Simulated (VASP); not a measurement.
# SiH₃I: anharmonic free energy of a molecule in internal coordinates

SiH₃I, molecule in box, 5 atoms in the cell. PBE, thermodynamic integration from a harmonic reference in internal coordinates; PAW potentials Si, I, H (PBE set).

Temperature (K): 300; Time per coupling point (ps): 150; Force field (from an earlier run): trained on the fly.

## Input

INCAR.step1:
```
ANDERSEN_PROB = 0.014
ENCUT = 250
IBRION = 0
ISIF = 2
ISMEAR = 0
ISYM = 0
LCHARG = F
LWAVE = F
MDALGO = 1
ML_LMLFF = T
ML_MODE = run
ML_OUTBLOCK = 10
NSW = 214290
NWRITE = 0
POTIM = 0.7
PREC = Normal
RANDOM_SEED = 654487 0 0
SIGMA = 0.05
TEBEG = 300
TILAMBDA = 0.019855
```

INCAR.step2, as INCAR.step1 but for:
```
- RANDOM_SEED = 654487 0 0
- TILAMBDA = 0.019855
+ RANDOM_SEED = 881666 0 0
+ TILAMBDA = 0.101667
```

INCAR.step3 to INCAR.step8 change the same tags again: RANDOM_SEED = 910116 0 0, 548359 0 0, 336122 0 0, 76975 0 0, 672790 0 0, 352622 0 0; TILAMBDA = 0.237234, 0.408283, 0.591717, 0.762766, 0.898333, 0.980145.

KPOINTS:
```
k-points
0
Gamma
  1 1 1
```

ICONST:
```
R 1 2 3
R 1 3 3
R 1 4 3
R 1 5 3
A 2 1 3 3
A 2 1 4 3
A 2 1 5 3
A 3 1 4 3
A 3 1 5 3
A 4 1 5 3
```

POSCAR:
```
SiH3I
   1.00000000000000
     9.5000000000000000    0.0000000000000000    0.0000000000000000
     0.0000000000000000    8.5000000000000000    0.0000000000000000
     0.0000000000000000    0.0000000000000000    8.5000000000000000
  Si              I               H
     1     1     3
Direct
     0.4478167896448195    0.4818862761019584    0.4952949985577966
     0.6024991583652102    0.3118635644831134    0.6530520717452900
     0.2985012893910185    0.4432398361749834    0.5349951981707626
     0.4760585119684848    0.4508326340679547    0.3250931518886870
     0.4795084706304705    0.6494776891719893    0.5350881096374667
```

Commands (each step's output is kept before the next begins):
```
cat potpaw_PBE.64/Si/POTCAR potpaw_PBE.64/I/POTCAR potpaw_PBE.64/H/POTCAR > POTCAR
cp ../ML_FF ML_FF
cp ../HESSEMAT HESSEMAT
cp ../POSCAR.min POSCAR
cp INCAR.step1 INCAR
mpirun -np 4 vasp_gam > vasp.out
cp ../POSCAR.min POSCAR
cp INCAR.step2 INCAR
mpirun -np 4 vasp_gam > vasp.out
cp ../POSCAR.min POSCAR
cp INCAR.step3 INCAR
mpirun -np 4 vasp_gam > vasp.out
cp ../POSCAR.min POSCAR
cp INCAR.step4 INCAR
mpirun -np 4 vasp_gam > vasp.out
cp ../POSCAR.min POSCAR
cp INCAR.step5 INCAR
mpirun -np 4 vasp_gam > vasp.out
cp ../POSCAR.min POSCAR
cp INCAR.step6 INCAR
mpirun -np 4 vasp_gam > vasp.out
cp ../POSCAR.min POSCAR
cp INCAR.step7 INCAR
mpirun -np 4 vasp_gam > vasp.out
cp ../POSCAR.min POSCAR
cp INCAR.step8 INCAR
mpirun -np 4 vasp_gam > vasp.out
```

## Result

- Anharmonic free energy (meV a molecule): -1.4
- Standard error (meV a molecule): 0.56

Integrand over the coupling parameter:

| Lambda | Weight | Integrand (meV/atom) | Standard error |
|---|---|---|---|
| 0.0199 | 0.0506 | 0.61 | 0.29 |
| 0.1017 | 0.1112 | 0.55 | 0.16 |
| 0.2372 | 0.1569 | 0.10 | 0.27 |
| 0.4083 | 0.1813 | -0.13 | 0.27 |
| 0.5917 | 0.1813 | -0.58 | 0.36 |
| 0.7628 | 0.1569 | -0.71 | 0.33 |
| 0.8983 | 0.1112 | -1.04 | 0.27 |
| 0.9801 | 0.0506 | -0.80 | 0.17 |

ICONST:
```
R 1 2 3
R 1 3 3
R 1 4 3
R 1 5 3
A 2 1 3 3
A 2 1 4 3
A 2 1 5 3
A 3 1 4 3
A 3 1 5 3
A 4 1 5 3
```

REPORT:
```
TILAMBDA =  0.98014500
                MDALGO =   1
         ANDERSEN_PROB =  0.01400000
               SCALING =       0
                 CNEXP =     9.000   14.000
           RANDOM_SEED =            352622                0                0

   original number of atomic DOF:         12
   number of independent constraints:      0
   number of active DOF:                  12

  Atomic velocities initialized by STEP_tb

========================================
         MD step No.      10
========================================

  >Thermodynamic Integration
              E(lambda=0)       E(lambda=1)         E(1)-E(0)
   e_ti>   -0.17317194E+02   -0.17334333E+02   -0.17139189E-01

  >Harmonic_coord
   hc> R          2.45529         2.45888
   hc> R          1.47207         1.49463
   hc> R          1.60515         1.49487
   hc> R          1.50548         1.49477
   hc> A          1.89966         1.89113
   hc> A          1.91584         1.89308
   hc> A          1.82717         1.89268
   hc> A          1.86978         1.92840
   hc> A          1.96596         1.92786
   hc> A          1.98418         1.92956

  >Energies
[... 20 lines left out ...]

  >Harmonic_coord
   hc> R          2.41956         2.45888
   hc> R          1.51520         1.49463
   hc> R          1.53100         1.49487
   hc> R          1.49926         1.49477
   hc> A          1.96862         1.89113
   hc> A          1.87089         1.89308
   hc> A          1.98797         1.89268
   hc> A          1.91786         1.92840
   hc> A          1.84305         1.92786
   hc> A          1.87328         1.92956

  >Energies
                    E_tot             E_pot             E_kin               EPS                ES
   e_b>   -0.17281835E+02   -0.17393165E+02    0.11132976E+00    0.00000000E+00    0.00000000E+00

  >Temperature
               T_sim     T_inst
   tmprt>    300.000    215.320

  >Thermostat, num. of collisions:                1

           RANDOM_SEED =            352622           785915                8
```

REPORT.step1:
```
TILAMBDA =  0.01985500
                MDALGO =   1
         ANDERSEN_PROB =  0.01400000
               SCALING =       0
                 CNEXP =     9.000   14.000
           RANDOM_SEED =            654487                0                0

   original number of atomic DOF:         12
   number of independent constraints:      0
   number of active DOF:                  12

  Atomic velocities initialized by STEP_tb

========================================
         MD step No.      10
========================================

  >Thermodynamic Integration
              E(lambda=0)       E(lambda=1)         E(1)-E(0)
   e_ti>   -0.17371124E+02   -0.17367992E+02    0.31320590E-02

  >Harmonic_coord
   hc> R          2.44960         2.45888
   hc> R          1.42669         1.49463
   hc> R          1.50373         1.49487
   hc> R          1.52362         1.49477
   hc> A          1.99194         1.89113
   hc> A          1.86691         1.89308
   hc> A          1.89814         1.89268
   hc> A          1.84905         1.92840
   hc> A          1.89451         1.92786
   hc> A          1.96468         1.92956

  >Energies
[... 20 lines left out ...]

  >Harmonic_coord
   hc> R          2.48753         2.45888
   hc> R          1.46356         1.49463
   hc> R          1.53925         1.49487
   hc> R          1.48355         1.49477
   hc> A          1.97019         1.89113
   hc> A          1.86495         1.89308
   hc> A          1.93431         1.89268
   hc> A          1.81793         1.92840
   hc> A          2.00205         1.92786
   hc> A          1.86180         1.92956

  >Energies
                    E_tot             E_pot             E_kin               EPS                ES
   e_b>   -0.17192528E+02   -0.17366542E+02    0.17401377E+00    0.00000000E+00    0.00000000E+00

  >Temperature
               T_sim     T_inst
   tmprt>    300.000    336.556

  >Thermostat, num. of collisions:                0

           RANDOM_SEED =            654487           785915                8
```

REPORT.step2:
```
TILAMBDA =  0.10166700
                MDALGO =   1
         ANDERSEN_PROB =  0.01400000
               SCALING =       0
                 CNEXP =     9.000   14.000
           RANDOM_SEED =            881666                0                0

   original number of atomic DOF:         12
   number of independent constraints:      0
   number of active DOF:                  12

  Atomic velocities initialized by STEP_tb

========================================
         MD step No.      10
========================================

  >Thermodynamic Integration
              E(lambda=0)       E(lambda=1)         E(1)-E(0)
   e_ti>   -0.17421562E+02   -0.17421059E+02    0.50284067E-03

  >Harmonic_coord
   hc> R          2.46377         2.45888
   hc> R          1.46504         1.49463
   hc> R          1.48532         1.49487
   hc> R          1.49907         1.49477
   hc> A          1.97216         1.89113
   hc> A          1.89298         1.89308
   hc> A          1.83997         1.89268
   hc> A          1.94429         1.92840
   hc> A          1.91214         1.92786
   hc> A          1.89828         1.92956

  >Energies
[... 20 lines left out ...]

  >Harmonic_coord
   hc> R          2.41903         2.45888
   hc> R          1.41809         1.49463
   hc> R          1.53856         1.49487
   hc> R          1.48088         1.49477
   hc> A          1.72912         1.89113
   hc> A          1.91279         1.89308
   hc> A          1.82223         1.89268
   hc> A          2.00624         1.92840
   hc> A          1.99311         1.92786
   hc> A          1.97230         1.92956

  >Energies
                    E_tot             E_pot             E_kin               EPS                ES
   e_b>   -0.17120057E+02   -0.17271935E+02    0.15187779E+00    0.00000000E+00    0.00000000E+00

  >Temperature
               T_sim     T_inst
   tmprt>    300.000    293.743

  >Thermostat, num. of collisions:                0

           RANDOM_SEED =            881666           785915                8
```

REPORT.step3:
```
TILAMBDA =  0.23723400
                MDALGO =   1
         ANDERSEN_PROB =  0.01400000
               SCALING =       0
                 CNEXP =     9.000   14.000
           RANDOM_SEED =            910116                0                0

   original number of atomic DOF:         12
   number of independent constraints:      0
   number of active DOF:                  12

  Atomic velocities initialized by STEP_tb

========================================
         MD step No.      10
========================================

  >Thermodynamic Integration
              E(lambda=0)       E(lambda=1)         E(1)-E(0)
   e_ti>   -0.17404774E+02   -0.17406291E+02   -0.15174426E-02

  >Harmonic_coord
   hc> R          2.44482         2.45888
   hc> R          1.53762         1.49463
   hc> R          1.50938         1.49487
   hc> R          1.51931         1.49477
   hc> A          1.90318         1.89113
   hc> A          1.89825         1.89308
   hc> A          1.91876         1.89268
   hc> A          1.82719         1.92840
   hc> A          1.94212         1.92786
   hc> A          1.97128         1.92956

  >Energies
[... 20 lines left out ...]

  >Harmonic_coord
   hc> R          2.48884         2.45888
   hc> R          1.57956         1.49463
   hc> R          1.44827         1.49487
   hc> R          1.52807         1.49477
   hc> A          1.81856         1.89113
   hc> A          1.78235         1.89308
   hc> A          1.95819         1.89268
   hc> A          2.07690         1.92840
   hc> A          1.72149         1.92786
   hc> A          2.09529         1.92956

  >Energies
                    E_tot             E_pot             E_kin               EPS                ES
   e_b>   -0.16962903E+02   -0.17223092E+02    0.26018967E+00    0.00000000E+00    0.00000000E+00

  >Temperature
               T_sim     T_inst
   tmprt>    300.000    503.226

  >Thermostat, num. of collisions:                0

           RANDOM_SEED =            910116           785915                8
```

REPORT.step4:
```
TILAMBDA =  0.40828300
                MDALGO =   1
         ANDERSEN_PROB =  0.01400000
               SCALING =       0
                 CNEXP =     9.000   14.000
           RANDOM_SEED =            548359                0                0

   original number of atomic DOF:         12
   number of independent constraints:      0
   number of active DOF:                  12

  Atomic velocities initialized by STEP_tb

========================================
         MD step No.      10
========================================

  >Thermodynamic Integration
              E(lambda=0)       E(lambda=1)         E(1)-E(0)
   e_ti>   -0.17402575E+02   -0.17404401E+02   -0.18266756E-02

  >Harmonic_coord
   hc> R          2.43469         2.45888
   hc> R          1.46518         1.49463
   hc> R          1.54689         1.49487
   hc> R          1.52007         1.49477
   hc> A          1.89320         1.89113
   hc> A          1.88186         1.89308
   hc> A          1.88458         1.89268
   hc> A          1.93880         1.92840
   hc> A          1.96540         1.92786
   hc> A          1.89744         1.92956

  >Energies
[... 20 lines left out ...]

  >Harmonic_coord
   hc> R          2.50975         2.45888
   hc> R          1.57346         1.49463
   hc> R          1.50857         1.49487
   hc> R          1.50123         1.49477
   hc> A          1.88192         1.89113
   hc> A          1.66925         1.89308
   hc> A          2.03576         1.89268
   hc> A          2.03821         1.92840
   hc> A          1.72245         1.92786
   hc> A          2.12253         1.92956

  >Energies
                    E_tot             E_pot             E_kin               EPS                ES
   e_b>   -0.16978758E+02   -0.17191343E+02    0.21258454E+00    0.00000000E+00    0.00000000E+00

  >Temperature
               T_sim     T_inst
   tmprt>    300.000    411.154

  >Thermostat, num. of collisions:                0

           RANDOM_SEED =            548359           785915                8
```

REPORT.step5:
```
TILAMBDA =  0.59171700
                MDALGO =   1
         ANDERSEN_PROB =  0.01400000
               SCALING =       0
                 CNEXP =     9.000   14.000
           RANDOM_SEED =            336122                0                0

   original number of atomic DOF:         12
   number of independent constraints:      0
   number of active DOF:                  12

  Atomic velocities initialized by STEP_tb

========================================
         MD step No.      10
========================================

  >Thermodynamic Integration
              E(lambda=0)       E(lambda=1)         E(1)-E(0)
   e_ti>   -0.17396419E+02   -0.17397868E+02   -0.14489694E-02

  >Harmonic_coord
   hc> R          2.48513         2.45888
   hc> R          1.49105         1.49463
   hc> R          1.50100         1.49487
   hc> R          1.50850         1.49477
   hc> A          1.77852         1.89113
   hc> A          1.85948         1.89308
   hc> A          1.92978         1.89268
   hc> A          2.06549         1.92840
   hc> A          1.88466         1.92786
   hc> A          1.93786         1.92956

  >Energies
[... 20 lines left out ...]

  >Harmonic_coord
   hc> R          2.47640         2.45888
   hc> R          1.49128         1.49463
   hc> R          1.51354         1.49487
   hc> R          1.46911         1.49477
   hc> A          1.76259         1.89113
   hc> A          1.75298         1.89308
   hc> A          1.75163         1.89268
   hc> A          2.01909         1.92840
   hc> A          1.85770         1.92786
   hc> A          2.23006         1.92956

  >Energies
                    E_tot             E_pot             E_kin               EPS                ES
   e_b>   -0.17063196E+02   -0.17223980E+02    0.16078325E+00    0.00000000E+00    0.00000000E+00

  >Temperature
               T_sim     T_inst
   tmprt>    300.000    310.967

  >Thermostat, num. of collisions:                0

           RANDOM_SEED =            336122           785915                8
```

REPORT.step6:
```
TILAMBDA =  0.76276600
                MDALGO =   1
         ANDERSEN_PROB =  0.01400000
               SCALING =       0
                 CNEXP =     9.000   14.000
           RANDOM_SEED =             76975                0                0

   original number of atomic DOF:         12
   number of independent constraints:      0
   number of active DOF:                  12

  Atomic velocities initialized by STEP_tb

========================================
         MD step No.      10
========================================

  >Thermodynamic Integration
              E(lambda=0)       E(lambda=1)         E(1)-E(0)
   e_ti>   -0.17397458E+02   -0.17399462E+02   -0.20039303E-02

  >Harmonic_coord
   hc> R          2.44371         2.45888
   hc> R          1.48169         1.49463
   hc> R          1.53834         1.49487
   hc> R          1.48579         1.49477
   hc> A          1.84276         1.89113
   hc> A          1.82596         1.89308
   hc> A          1.91649         1.89268
   hc> A          1.93635         1.92840
   hc> A          1.90110         1.92786
   hc> A          2.03096         1.92956

  >Energies
[... 20 lines left out ...]

  >Harmonic_coord
   hc> R          2.53092         2.45888
   hc> R          1.50777         1.49463
   hc> R          1.55060         1.49487
   hc> R          1.56533         1.49477
   hc> A          1.80343         1.89113
   hc> A          2.02549         1.89308
   hc> A          1.90111         1.89268
   hc> A          1.87854         1.92840
   hc> A          1.84666         1.92786
   hc> A          1.99026         1.92956

  >Energies
                    E_tot             E_pot             E_kin               EPS                ES
   e_b>   -0.17092427E+02   -0.17276641E+02    0.18421462E+00    0.00000000E+00    0.00000000E+00

  >Temperature
               T_sim     T_inst
   tmprt>    300.000    356.285

  >Thermostat, num. of collisions:                0

           RANDOM_SEED =             76975           785915                8
```

REPORT.step7:
```
TILAMBDA =  0.89833300
                MDALGO =   1
         ANDERSEN_PROB =  0.01400000
               SCALING =       0
                 CNEXP =     9.000   14.000
           RANDOM_SEED =            672790                0                0

   original number of atomic DOF:         12
   number of independent constraints:      0
   number of active DOF:                  12

  Atomic velocities initialized by STEP_tb

========================================
         MD step No.      10
========================================

  >Thermodynamic Integration
              E(lambda=0)       E(lambda=1)         E(1)-E(0)
   e_ti>   -0.17394633E+02   -0.17395692E+02   -0.10596754E-02

  >Harmonic_coord
   hc> R          2.47929         2.45888
   hc> R          1.49770         1.49463
   hc> R          1.51844         1.49487
   hc> R          1.49979         1.49477
   hc> A          1.77279         1.89113
   hc> A          1.92391         1.89308
   hc> A          1.83395         1.89268
   hc> A          1.91937         1.92840
   hc> A          1.95721         1.92786
   hc> A          2.03599         1.92956

  >Energies
[... 20 lines left out ...]

  >Harmonic_coord
   hc> R          2.41466         2.45888
   hc> R          1.54439         1.49463
   hc> R          1.42880         1.49487
   hc> R          1.44560         1.49477
   hc> A          1.85946         1.89113
   hc> A          1.95405         1.89308
   hc> A          1.78950         1.89268
   hc> A          1.97982         1.92840
   hc> A          1.89512         1.92786
   hc> A          1.97303         1.92956

  >Energies
                    E_tot             E_pot             E_kin               EPS                ES
   e_b>   -0.17228628E+02   -0.17325384E+02    0.96755869E-01    0.00000000E+00    0.00000000E+00

  >Temperature
               T_sim     T_inst
   tmprt>    300.000    187.133

  >Thermostat, num. of collisions:                0

           RANDOM_SEED =            672790           785916                8
```

Limits: ML_FF is the force field of an earlier training run on this subject; POSCAR.min is its relaxed minimum; HESSEMAT holds the Hessian at that minimum; the nuclei move classically; forces come from a force field fitted to DFT on this subject alone; the box is small, so the result also holds how the molecule's energy changes with its orientation towards its periodic images, which isn't anharmonicity.

VASP 6.6.1 took 698 s on 4 cores (Intel Xeon 6975P-C (Granite Rapids)), a shared host.
